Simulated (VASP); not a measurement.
Calculation: PBEsol GGA, VASP's PBE PAW potentials (set 64) (plane waves; VASP).

VASP input:

**INCAR**
```
ALGO = Normal
EDIFF = 1E-6
ENCUT = 390
GGA = PS
ISIF = 2
ISMEAR = -1
LASPH = .TRUE.
LCHARG = .FALSE.
LMAXMIX = 4
LREAL = .FALSE.
LWAVE = .FALSE.
NELM = 100
PREC = Accurate
SIGMA = 0.05
SYSTEM = PbI2
```

**KPOINTS**
```
Automatic mesh
0
Gamma
8 8 5
0 0 0
```

File POSCAR:
```
PbI2
1
    4.7266230000     0.0000000000     0.0000000000
   -2.3633120000     4.0933760000     0.0000000000
    0.0000000000     0.0000000000     7.4362790000
Pb I
1 2
Direct
  0.0000000000   0.0000000000   0.0000000000
  0.6666670000   0.3333330000   0.7409500000
  0.3333330000   0.6666670000   0.2590500000
```

POTCAR, in this order: Pb_d I (PBE.64 set). Program: vasp_std.

What VASP printed:

### OSZICAR
```
       N       E                     dE             d eps       ncg     rms          rms(c)
DAV:   1     0.211328738472E+03    0.21133E+03   -0.10042E+04  1448   0.107E+03
DAV:   2     0.926130593601E+01   -0.20207E+03   -0.19697E+03  1758   0.296E+02
DAV:   3    -0.887858684224E+01   -0.18140E+02   -0.17815E+02  1784   0.961E+01
DAV:   4    -0.946861929241E+01   -0.59003E+00   -0.58949E+00  1976   0.233E+01
DAV:   5    -0.947820821553E+01   -0.95889E-02   -0.95884E-02  1768   0.231E+00    0.301E+00
DAV:   6    -0.922309031011E+01    0.25512E+00   -0.65966E-01  1744   0.551E+00    0.198E+00
DAV:   7    -0.920982143088E+01    0.13269E-01   -0.19996E-01  1604   0.226E+00    0.981E-01
DAV:   8    -0.921118117984E+01   -0.13597E-02   -0.25862E-02  1514   0.148E+00    0.202E-01
DAV:   9    -0.921088681122E+01    0.29437E-03   -0.56123E-03  1576   0.540E-01    0.895E-02
DAV:  10    -0.921095827718E+01   -0.71466E-04   -0.53920E-04  1544   0.185E-01    0.287E-02
DAV:  11    -0.921097719712E+01   -0.18920E-04   -0.66145E-05  1568   0.486E-02    0.155E-02
DAV:  12    -0.921097649337E+01    0.70375E-06   -0.11255E-05  1746   0.202E-02    0.589E-03
DAV:  13    -0.921097669655E+01   -0.20318E-06   -0.94005E-07  1066   0.561E-03
   1 F= -.92109767E+01 E0= -.92109767E+01  d E =-.117173E-09
```

File OUTCAR:
```
------------------------ aborting loop because EDIFF is reached ----------------------------------------
  FORCE on cell =-STRESS in cart. coord.  units (eV):
  Direction    XX          YY          ZZ          XY          YZ          ZX
  --------------------------------------------------------------------------------------
  Total       -2.1343033     -2.1343037     -2.0985726      0.0000003      0.0000000      0.0000000
  in kB      -23.7672230    -23.7672277    -23.3693325      0.0000029      0.0000000      0.0000000
  external PRESSURE =     -23.6345944 kB  Pullay stress =       0.0000000 kB
  volume of cell :      143.88
      direct lattice vectors                 reciprocal lattice vectors
     4.726623000  0.000000000  0.000000000     0.211567540  0.122148590  0.000000000
    -2.363312000  4.093376000  0.000000000     0.000000000  0.244297128  0.000000000
     0.000000000  0.000000000  7.436279000     0.000000000  0.000000000  0.134475858
  FREE ENERGIE OF THE ION-ELECTRON SYSTEM (eV)
  ---------------------------------------------------
  free  energy   TOTEN  =        -9.2109766965 eV

  energy  without entropy=       -9.2109766964  energy(sigma->0) =       -9.21097670
```
(Selected blocks of OUTCAR.)

The structure comes from a computed database's PbI2 entry; how it stands against other phases isn't given here. The cell was not relaxed at this level. The run is one of a series of settings (ENCUT = 390 against the base run), some of them coarse on purpose.
